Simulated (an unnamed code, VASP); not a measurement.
# CuF: VASP beside the unnamed code

Aim: how closely do two programs agree when they are given the same cell, functional and k mesh? The cell is generated by rule, not measured, and may not be a known phase. The cell is taken from a series of runs on this material, whose earlier steps may have relaxed, scaled, displaced or heated it; both programs get it as it stands.

Main program and level: unnamed code; plane waves, with VASP 6.6.1 beside it; r2SCAN.

The structure was built from a prototype and need not be the compound's stable phase.

## 1. The starting structure

It takes space group P2_1/m (No. 11, monoclinic). The conventional cell has a = 2.738 Å, b = 5.477 Å, c = 2.738 Å, α = 90.00°, β = 90.00°, γ = 90.00°. Nearest to Cu lie 8 F at 2.31 to 2.43 Å. F has 8 Cu at 2.31 to 2.43 Å nearest. Farther neighbours and most contacts between anions are not listed.

Coordinates:

```
Cu F
1.0
     2.73847    0.00000    0.00000
     0.00000    2.73847    0.00000
     0.00000    0.00000    5.47693
Cu F
2 2
Cartesian
  0.0000 0.0000 0.0000
  0.0000 0.0000 2.7385
  1.3366 1.2962 1.3692
  1.4018 1.4423 4.1077
```

## 2. VASP: single point, r2SCAN, pair 1

With cell and atoms fixed, the geometry can't cause a difference; cores, projectors, grids and the points listed under the comparison can.

Lines of VASP's logs that name or quote its potential files are left out.

Input file INCAR:

```
SYSTEM = CuF
PREC = Accurate
ENCUT = 660
EDIFF = 1E-06
NELM = 120
ISMEAR = 1
SIGMA = 0.15
LREAL = .FALSE.
ALGO = Normal
METAGGA = R2SCAN
LASPH = .TRUE.
NBANDS = 24
LORBIT = 11
LWAVE = .FALSE.
LCHARG = .FALSE.
ISIF = 2
GGA_COMPAT = .FALSE.
LMIXTAU = .TRUE.
KPAR = 2
```

Input file POSCAR:

```
CuF
1.0
    2.7384665451      0.0000000000      0.0000000000
    0.0000000000      2.7384665451      0.0000000000
    0.0000000000      0.0000000000      5.4769330902
Cu F
2 2
Direct
    0.0000000000      0.0000000000      0.0000000000
    0.0000000000      0.0000000000      0.5000000000
    0.4880972374      0.4733213808      0.2500000000
    0.5119027626      0.5266786192      0.7500000000
```

Input file KPOINTS:

```
Automatic mesh
0
Gamma
14 14 8
0 0 0
```

PAW data sets: Cu and F (PBE family, release 64).

The run is started by

```console
> mpirun -np 2 vasp_std
```

Numbers of over 12 decimals in the logs are rounded to 6 here.

The log of the run:

```text
[banner, memory and clock lines left out]
running    2 mpi-ranks, on    1 nodes
 distrk:  each k-point on    1 cores,    2 groups
 distr:  one band on    1 cores,    1 groups

 POSCAR found type information on POSCAR CuF
 POSCAR found :  2 types and       4 ions
|                                                                             |
|               ----> ADVICE to this user running VASP <----                  |
|                                                                             |
|     You enforced a specific xc type in the INCAR file but a different       |
|     [... a line on the potential file left out ...]
|     I HOPE YOU KNOW WHAT YOU ARE DOING!                                     |
|                                                                             |

 LDA part: xc-table for (None), standard interpolation
 POSCAR, INCAR and KPOINTS ok, starting setup
 FFT: planning ... GRIDC
 FFT: planning ... GRID_SOFT
 FFT: planning ... GRID
 WAVECAR not read
 entering main loop
       N       E                     dE             d eps       ncg     rms          rms(c)
DAV:   1     0.353447918872E+03    0.35345E+03   -0.21554E+04 25656   0.293E+03
DAV:   2     0.532413227558E+01   -0.34812E+03   -0.32883E+03 24576   0.498E+02
DAV:   3    -0.400270418330E+02   -0.45351E+02   -0.43712E+02 30624   0.197E+02
DAV:   4    -0.412176926176E+02   -0.11907E+01   -0.11878E+01 28320   0.334E+01
DAV:   5    -0.412317733886E+02   -0.14081E-01   -0.14080E-01 30888   0.327E+00    0.907E+00
DAV:   6    -0.352068080271E+02    0.60250E+01   -0.19111E+01 32000   0.901E+01    0.845E+00
DAV:   7    -0.304120381659E+02    0.47948E+01   -0.35639E+00 31984   0.514E+01    0.311E+00
DAV:   8    -0.313081780194E+02   -0.89614E+00   -0.12365E+00 32320   0.224E+01    0.795E-01
DAV:   9    -0.311673114336E+02    0.14087E+00   -0.30221E-01 27576   0.783E+00    0.104E+00
DAV:  10    -0.315072180444E+02   -0.33991E+00   -0.37710E-01 31576   0.959E+00    0.670E-01
DAV:  11    -0.315067340624E+02    0.48398E-03   -0.88074E-03 32192   0.107E+00    0.525E-01
DAV:  12    -0.315096561201E+02   -0.29221E-02   -0.86438E-03 33768   0.154E+00    0.241E-01
DAV:  13    -0.315090681085E+02    0.58801E-03   -0.19887E-03 35640   0.552E-01    0.160E-01
DAV:  14    -0.315089757179E+02    0.92391E-04   -0.19824E-04 32856   0.250E-01    0.120E-01
DAV:  15    -0.315088617196E+02    0.11400E-03   -0.97815E-04 31352   0.470E-01    0.347E-02
DAV:  16    -0.315088795893E+02   -0.17870E-04   -0.33797E-05 27248   0.772E-02    0.312E-02
DAV:  17    -0.315088744366E+02    0.51527E-05   -0.36367E-05 36840   0.986E-02    0.722E-03
DAV:  18    -0.315088722904E+02    0.21461E-05   -0.49728E-06 26168   0.314E-02    0.294E-03
DAV:  19    -0.315088725148E+02   -0.22439E-06   -0.97911E-07 16336   0.122E-02
   1 F= -.31508873E+02 E0= -.31514409E+02  d E =0.166105E-01
```

From OUTCAR (step 2):

```text
ion  position               nearest neighbor table
   1  0.000  0.000  0.000-   3 2.31   4 2.31   4 2.35   3 2.35   2 2.74   2 2.74
   2  0.000  0.000  0.500-   3 2.31   4 2.31   4 2.35   3 2.35   1 2.74   1 2.74
   3  0.488  0.473  0.250-   1 2.31   2 2.31   1 2.35   2 2.35
   4  0.512  0.527  0.750-   1 2.31   2 2.31   1 2.35   2 2.35

  LATTYP: Found a simple tetragonal cell.
 ALAT       =     2.7384665451
 C/A-ratio  =     2.0000000000

 Subroutine GETGRP returns: Found  4 space group operations
 (whereof  2 operations were pure point group operations)

The static configuration has the point symmetry S_2 .
 The point group associated with its full space group is C_2h.

 Found    500 irreducible k-points:

   k-points           NKPTS =    500   k-points in BZ     NKDIM =    500   number of bands    NBANDS=     24

   dimension x,y,z NGX =    24 NGY =   24 NGZ =   48
   dimension x,y,z NGXF=    48 NGYF=   48 NGZF=   96

   ENCUT  =  660.0 eV  48.51 Ry    6.96 a.u.   5.74  5.74 11.47*2*pi/ulx,y,z

   NELECT =      36.0000    total number of electrons

 k-points in reciprocal lattice and weights: Automatic mesh
   0.00000000  0.00000000  0.00000000       0.001
   0.07142857  0.00000000  0.00000000       0.001
   0.00000000  0.07142857  0.00000000       0.001
   0.14285714  0.00000000  0.00000000       0.001
   0.00000000  0.14285714  0.00000000       0.001
   0.21428571  0.00000000  0.00000000       0.001
   0.00000000  0.21428571  0.00000000       0.001
   0.28571429  0.00000000  0.00000000       0.001
   0.00000000  0.28571429  0.00000000       0.001
[...]
-0.42857143  0.50000000  0.50000000       0.001
   0.50000000  0.50000000  0.50000000       0.001

 average (electrostatic) potential at core
       1 -69.9288       2 -69.9288       3 -79.5251       4 -79.5251

 E-fermi :   4.8773

 k-point     1 :       0.0000    0.0000    0.0000
  band No.  band energies     occupation
    ...
     15       4.4795      2.00114
     16       4.5096      2.00288
     17       4.5319      2.00534
     18       4.6511      2.05459
     19       4.7002      2.07026
     20       9.6034      0.00000
     21      10.1779      0.00000
     22      20.8780      0.00000
     23      20.9126      0.00000
     24      22.1197      0.00000

 k-point     2 :       0.0714    0.0000    0.0000
  band No.  band energies     occupation
    ...
     15       4.4840      2.00132
     16       4.5039      2.00244
     17       4.5186      2.00372
     18       4.5963      2.02358
     19       4.6636      2.06169
     20       9.8294      0.00000
     21      10.1575      0.00000
     22      19.8841      0.00000
     23      20.9578      0.00000
     24      21.4725      0.00000

 k-point     3 :       0.0000    0.0714    0.0000
  band No.  band energies     occupation
    ...
     15       4.4823      2.00125
     16       4.5041      2.00245
     17       4.5199      2.00386
     18       4.5760      2.01557
     19       4.6731      2.06619
     20       9.8293      0.00000
     21      10.1584      0.00000
     22      19.8744      0.00000
     23      20.9327      0.00000
     24      21.4266      0.00000

  Total        0.0032277      0.0244152      0.0100766     -0.0463673      0.0000000      0.0000000
  in kB        0.1259068      0.9523967      0.3930711     -1.8087153      0.0000000      0.0000000
  external PRESSURE =       0.4904582 kB  Pullay stress =       0.0000000 kB

  energy-cutoff  :      660.00
  volume of cell :       41.07
      direct lattice vectors                 reciprocal lattice vectors
     2.738466545  0.000000000  0.000000000     0.365167872  0.000000000  0.000000000
     0.000000000  2.738466545  0.000000000     0.000000000  0.365167872  0.000000000
     0.000000000  0.000000000  5.476933090     0.000000000  0.000000000  0.182583936

 POSITION                                       TOTAL-FORCE (eV/Angst)
 -----------------------------------------------------------------------------------
      0.00000      0.00000      0.00000         0.000000      0.000000      0.000000
      0.00000      0.00000      2.73847         0.000000      0.000000      0.000000
      1.33664      1.29617      1.36923        -0.041031     -0.086104     -0.000000
      1.40183      1.44229      4.10770         0.041031      0.086104      0.000000
 -----------------------------------------------------------------------------------
    total drift:                                0.000000      0.000000      0.000000

  FREE ENERGIE OF THE ION-ELECTRON SYSTEM (eV)
  ---------------------------------------------------
  free  energy   TOTEN  =       -31.5088725148 eV

  energy  without entropy=      -31.5254830293  energy(sigma->0) =      -31.51440935

 total charge
# of ion       s       p       d       tot
------------------------------------------
    1        0.199   0.151   9.452   9.802
    2        0.199   0.151   9.452   9.802
    3        1.749   4.318   0.000   6.067
    4        1.749   4.318   0.000   6.067
--------------------------------------------------
tot          3.895   8.939  18.904  31.738

[... 3 further parts left out ...]
```

This run has no spin polarisation, so a moment on Cu, if there is one, isn't seen. Oxides and halides of Cu are often magnetic insulators, and a metal at this level, without U or exact exchange, may be an artefact.

## 3. The unnamed code: single point, r2SCAN, pair 1

The unnamed code runs on its default PAW (the set named soft_2) files.

The same cell, functional, mesh and smearing now go to the unnamed code, which takes its cutoff from its data sets.

Input file input.yaml:

```yaml
crystal:
  lattice:
    - [2.7384665451, 0.0, 0.0]
    - [0.0, 2.7384665451, 0.0]
    - [0.0, 0.0, 5.4769330902]
  atoms:
    - { symbol: Cu, position: [0.0, 0.0, 0.0] }
    - { symbol: Cu, position: [0.0, 0.0, 0.5] }
    - { symbol: F, position: [0.4880972374, 0.4733213808, 0.25] }
    - { symbol: F, position: [0.5119027626, 0.5266786192, 0.75] }
kpoints:
  mp_grid: { grid: [14, 14, 8] }
hamiltonian:
  xc: r2scan
scf:
  occupations: { method: methfessel_paxton, width: 0.15 }
output:
  forces: true
  stress: true
  eigenvalues: true
```

The run is started by

```console
> dft run input.yaml --threads 4 --pin off --max-ram 7168MiB --backend cpu --events-out ev --progress --plain --runs-dir out
```

The log of the run:

```text
Engine: dft, aarch64-unknown-linux-gnu
Pseudopotentials: kind: paw
Pseudopotential: Cu, paw, valence charge 19, recommended cutoff 500 eV (meta_gga), Cu.paw
Pseudopotential: F, paw, valence charge 7, recommended cutoff 500 eV (meta_gga), F.paw
Functional definition: r2SCAN
  parameter k0 = 0.174
  parameter k1 = 0.065
  parameter a1 = 4.9479
  exchange = r2scan_x(k0 = k0, k1 = k1, a1 = a1)
  correlation = r2scan_c
Crystal: 4 atoms, lattice volume = 41.073 Å³
Basis set: ecut = 500 eV, 983 PW (Γ), exchange–correlation on 80×80×160 points (64 copies of the dense FFT grid, shifted against one another)
Bands: 32, of which v1, the nominal top of the filled ones, is band 26 counted from 1 (25 counted from 0)
Symmetry: 4 space group operations
Space group: P21/m (ITA 11), of the structure as read, at distance tolerance 3.5e-5 Å
k-points: 500 of 1568
Non-local potential: Cu, projectors of the file, l = 0: 3, l = 1: 2, l = 2: 3, l = 3: 1
Non-local potential: F, projectors of the file, l = 0: 2, l = 1: 2, l = 2: 1
PAW form: soft (Blöchl's): semilocal exchange-correlation on the pseudo side does not see the compensation charge
PAW frozen core: Cu, regenerated for the run's functional (the file was generated under x = pbe(κ = 0.804, μ = 0.219515), c = pbe(β = 0.066725))
PAW frozen core: F, regenerated for the run's functional (the file was generated under x = pbe(κ = 0.804, μ = 0.219515), c = pbe(β = 0.066725))
PAW one-centre angular grid: Cu, 590 points (default); XC on 160 Gauss nodes
PAW one-centre angular grid: F, 302 points (default); XC on 160 Gauss nodes
Initial density: superposition of atomic densities (neutral atoms: chi_scale 0, normalization atom), corrected by the library's trained network
Initial wavefunctions: pseudopotential atomic-orbital guess
Functional: x = r2scan, c = r2scan; τ floored in thin density (d = 2e-4 eV/Å³)
SCF iter   1: F=—  HF=-14879.830755 eV  |F-HF|=—  |Δ(HF+E_count)|=         —  Δρ=4.43e-2  dr2=4.46e-1  dr2_τ=3.80e-2  ethr=1.77e-3  ⟨swp⟩=4.5  Hψ=53883  notcnv=0  defer=7
preconditioner: auto → Kerker (q_TF=auto, 2.838 Å⁻¹)  [metal: Δε(μ)=0.001 eV  Ē_g=13.829 eV  σ=0.150 eV  W_gap=0.01  n_scr=16 (ndim 8)  ℏωp=34.8 eV  f_vac=0.000  D(μ)=3.02/eV (n_scr^D=38)]
SCF iter   2: F=—  HF=-14879.804509 eV  |F-HF|=—  |Δ(HF+E_count)|=   2.62e-2  S|Δr|=    0.00e0  Δρ=1.31e-2  dr2=3.52e-2  dr2_τ=6.82e-3  ethr=8.58e-4  ⟨swp⟩=2.0  Hψ=27310  notcnv=0  defer=690
SCF iter   3: F=—  HF=-14879.779335 eV  |F-HF|=—  |Δ(HF+E_count)|=   2.52e-2  S|Δr|=    0.00e0  Δρ=1.27e-2  dr2=4.18e-2  dr2_τ=8.23e-4  ethr=6.78e-5  ⟨swp⟩=2.0  Hψ=30570  notcnv=0  defer=690
SCF iter   4: F=—  HF=-14879.771526 eV  |F-HF|=—  |Δ(HF+E_count)|=   7.81e-3  S|Δr|=    0.00e0  Δρ=3.89e-3  dr2=4.65e-3  dr2_τ=2.25e-4  ethr=6.78e-5  ⟨swp⟩=1.0  Hψ=20010  notcnv=0  defer=680
SCF iter   5: F=—  HF=-14879.770995 eV  |F-HF|=—  |Δ(HF+E_count)|=   5.31e-4  S|Δr|=    0.00e0  Δρ=1.12e-3  dr2=2.18e-4  dr2_τ=3.54e-5  ethr=8.93e-6  ⟨swp⟩=2.0  Hψ=20538  notcnv=0  defer=680
SCF iter   6: F=—  HF=-14879.771260 eV  |F-HF|=—  |Δ(HF+E_count)|=   2.65e-4  S|Δr|=    0.00e0  Δρ=4.05e-4  dr2=5.58e-5  dr2_τ=2.50e-6  ethr=4.19e-7  ⟨swp⟩=2.0  Hψ=20641  notcnv=0  defer=680
SCF iter   7: F=—  HF=-14879.771250 eV  |F-HF|=—  |Δ(HF+E_count)|=   1.05e-5  S|Δr|=    0.00e0  Δρ=8.00e-5  dr2=1.08e-6  dr2_τ=2.53e-7  ethr=1.07e-7  ⟨swp⟩=2.9  Hψ=26122  notcnv=0  defer=680
SCF iter   8: F=-14879.771250 eV  HF=-14879.771250 eV  |F-HF|=7.52e-9  |Δ(HF+E_count)|=   3.97e-7  S|Δr|=    0.00e0  Δρ=1.43e-5  dr2=5.61e-8  dr2_τ=4.22e-9  ethr=1.92e-10  ⟨swp⟩=7.0  Hψ=70426  notcnv=0
SCF 1 converged in 8 iterations: F = -14879.771250 eV  dr2 = 5.61e-8
  greatest PAW one-centre occupation: 1.001 electrons in one spin orbital (limit 2), on the Cu atom at site 1 (counted from 0), in its partial waves of l = 1
SCF converged after 8 iterations
Stability not checked: this state was not tested for a lower state beside it, because cold or Methfessel-Paxton smearing, or corrected tetrahedra, fill the levels in a way that the test cannot read (fill_not_monotonic; see scf.lower_state_search)
Free energy (F): -14879.771250 eV
Harris-Foulkes:  -14879.771250 eV  (|F-HF|=7.52e-9)
Internal energy: -14879.788705 eV  (E = F + TS)
E sigma→0 (E₀):  -14879.775614 eV
Entropy (-TS):   0.017455 eV (4.364 meV/atom)
Fermi energy:    11.316611 eV
Step filling:    the computed levels leave a gap of 0.0009 eV = 0.0 smearing widths at the electron count; against every level under it full and every level over it empty, smearing changes F+E_penalty+E_count by +4.259 meV and its σ→0 estimate by -0.105 meV
--- Per-component energies (eV) ---
  E_band       = -897.907791
  E_kinetic    = 1017.301720
  E_local      = -9782.299282  (includes V_loc(G=0)·N_el)
  E_nonlocal   = 987.999128
  E_hartree    = 4259.460675
  E_xc         = -318.955451
  E_vxc        = -468.832934  (∫ρ·V_xc dr)
  E_paw        = -3806.392622  (= ΣΔE_a)
  E_vpaw       = -1203.538359  (= ΣTr[D̂ρ^β])
  E_aug_tail   = 0.002302  (compensation charges beyond the density's cutoff)
  E_vtau       = 32.548671  (kinetic-family band-sum trace: ∫τ·v_τ [+ j·A + Jᵃ·Aᵃ] dr)
  E_ewald      = -7236.240174
  E_core_change = -0.664999  (= ΣΔE_core)
  E_smearing   = 0.017455  (= −TS)
  E_closure    = -0.000000  (closes the sum)
  Σ components = -14879.771250   (vs F -14879.771250, Δ=0.00e0)
--- Forces (eV/Å), atoms counted from 1 ---
  atom   1  Cu    -0.00000000     0.00000000     0.00000000
  atom   2  Cu    -0.00000000     0.00000000    -0.00000000
  atom   3  F     -0.04463758    -0.08971437     0.00000000
  atom   4  F      0.04463758     0.08971437     0.00000000
  max |Σ_I F_I| component: 1.39e-17 eV/Å
--- Stress (GPa, compression-positive) ---
        0.159760      -0.195234       0.000000
       -0.195232       0.247560       0.000000
        0.000000       0.000000       0.178329
  P = ⅓ Tr σ = 0.1952 GPa (1.952 kbar)
--- Band table (eV; the first three rows and the last of 500) ---
  k-point 0: bands = [... 22 lower, 10.9252, 10.9535, 10.9774, 11.0954, 11.1452, 16.0770, 16.6394, 27.3505, ... 2 higher]
  k-point 1: bands = [... 22 lower, 10.9303, 10.9433, 10.9761, 11.0891, 11.1398, 15.1218, 17.6992, 26.5018, ... 2 higher]
  k-point 2: bands = [... 22 lower, 10.9405, 10.9450, 10.9771, 11.0731, 11.1377, 14.0431, 19.0847, 25.0981, ... 2 higher]
  k-point 499: bands = [... 22 lower, 10.9368, 10.9368, 11.3314, 11.3314, 17.3358, 17.3358, 19.7517, 19.7517, ... 2 higher]
```

It took 17 s on 4 threads of Arm Neoverse V1, shared host.

Reading the cycles: dr2 is the Hartree energy of the density residual (eV), the measure of convergence; HF is the Harris–Foulkes estimate of the energy, which meets the free energy F at convergence.

The run ends at a pressure of 0.20 GPa, with forces up to 0.10 eV/Å.

## 4. Comparison

Known differences besides the potentials themselves: VASP keeps PBE cores, the unnamed code makes them for the functional; the data sets hold 52 valence electrons in the unnamed code (on its default PAW (the set named soft_2) files) and 36 in VASP; the cutoff is 500 eV in the unnamed code and 660 eV in VASP. Total energies have different zeros and are not compared.

Both answers:

```
      quantity  unnamed  VASP  difference
pressure (GPa)    0.20  0.05       +0.15
```

Forces (eV/Å; atoms numbered as in POSCAR):

```
atom        unnamed x, y, z           VASP x, y, z
 Cu1    0.000, 0.000, 0.000    0.000, 0.000, 0.000
 Cu2    0.000, 0.000, 0.000    0.000, 0.000, 0.000
  F3  -0.045, -0.090, 0.000  -0.041, -0.086, 0.000
  F4    0.045, 0.090, 0.000    0.041, 0.086, 0.000
```

The forces differ by 2.1 meV/Å r.m.s., which is 5.3 % of the r.m.s. force of 0.039 eV/Å (both taken over all components).

[end of part 1 of 2]

[Lines on the potential files, build, host, timing and source positions are cut from VASP's logs without a mark.]

[Logs are printed without paths, hosts, clocks, repeated set-up lines and the standing remarks that a program may print on its own settings, such as how far it seeks lower states.]

[Hosts, paths, dates, database ids (printed as entryN), source tags and the programs' standing remarks are cut or masked in the printed files.]

[VASP runs that did not converge can be left out without a line of their own.]
